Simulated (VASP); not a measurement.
Consider the following.

```
CELL_PARAMETERS angstrom
      0.00000     1.72881     1.72881
      1.72881     0.00000     1.72881
      1.72881     1.72881     0.00000
ATOMIC_POSITIONS crystal
  Ni 0.00000 0.00000 0.00000
```
Starting moments (μB, in the order of the record's atoms Ni): 0.6.

Level of theory: PBEsol GGA, VASP's PBE PAW potentials (set 64) (plane waves; VASP 6.6.1). Numerical set-up: 480 eV cut-off, 22×22×22 Γ-centred mesh, first-order Methfessel-Paxton smearing of 0.10 eV, potentials Ni.

Each row applies one change to this cell, which was relaxed at other settings and keeps the small stress of the first row; at a fixed cut-off the stress holds a Pulay part, so it need not integrate to ΔE exactly. Stress is in GPa, positive when the cell is compressed.

| change | ΔE (meV/atom) | σxx | σyy | σzz | largest shear component, with its sign (GPa) | largest force (eV/Å) | moment (μB) |
|---|---|---|---|---|---|---|---|
| none | 0.0 | 1.06 | 1.06 | 1.06 | 0.00 | 0.000 | 0.64 |
| uniaxial strain of +0.5 % along z | -0.1 | 0.15 | 0.15 | -0.55 | 0.00 | 0.000 | 0.64 |
| uniaxial strain of -0.5 % along z | 0.6 | 2.02 | 2.02 | 2.71 | 0.00 | 0.000 | 0.64 |
| uniaxial strain of +1.0 % along z | 0.3 | -0.73 | -0.73 | -2.14 | 0.00 | 0.000 | 0.64 |
| uniaxial strain of -1.0 % along z | 1.8 | 3.01 | 3.01 | 4.38 | 0.00 | 0.000 | 0.64 |
| uniaxial strain of +1.5 % along z | 1.3 | -1.57 | -1.57 | -3.69 | 0.00 | 0.000 | 0.64 |
| uniaxial strain of -1.5 % along z | ___ | ___ | ___ | ___ | ___ | ___ | ___ |
| uniaxial strain of +2.0 % along z | 2.7 | -2.39 | -2.39 | -5.19 | 0.00 | 0.000 | 0.64 |
| uniaxial strain of -2.0 % along z | 5.7 | 5.12 | 5.12 | 7.81 | 0.00 | 0.000 | 0.64 |
| uniaxial strain of +2.5 % along z | ___ | ___ | ___ | ___ | ___ | ___ | ___ |
| uniaxial strain of -2.5 % along z | 8.6 | 6.23 | 6.23 | 9.58 | 0.00 | 0.000 | 0.63 |
| uniaxial strain of +3.0 % along z | 7.0 | -3.95 | -3.95 | -8.04 | 0.00 | 0.000 | 0.64 |
| uniaxial strain of -3.0 % along z | 12.0 | 7.39 | 7.39 | 11.40 | 0.00 | 0.000 | 0.63 |

Problem. What belongs in the gaps?

Solution. 
- uniaxial strain of +2.5 % along z, ΔE (meV/atom): 4.6
- uniaxial strain of +2.5 % along z, σxx: -3.19
- uniaxial strain of +2.5 % along z, σyy: -3.19
- uniaxial strain of +2.5 % along z, σzz: -6.65
- uniaxial strain of +2.5 % along z, largest shear component, with its sign (GPa): 0.00
- uniaxial strain of +2.5 % along z, largest force (eV/Å): 0.000
- uniaxial strain of +2.5 % along z, moment (μB): 0.64
- uniaxial strain of -1.5 % along z, ΔE (meV/atom): 3.5
- uniaxial strain of -1.5 % along z, σxx: 4.05
- uniaxial strain of -1.5 % along z, σyy: 4.05
- uniaxial strain of -1.5 % along z, σzz: 6.08
- uniaxial strain of -1.5 % along z, largest shear component, with its sign (GPa): 0.00
- uniaxial strain of -1.5 % along z, largest force (eV/Å): 0.000
- uniaxial strain of -1.5 % along z, moment (μB): 0.64

Failed runs are left out, and for metals the shear rows, which the mesh's noise covers.

The compound is Ni in the fcc structure. The spin order is the one that the start imposed; others were not tried in this run.
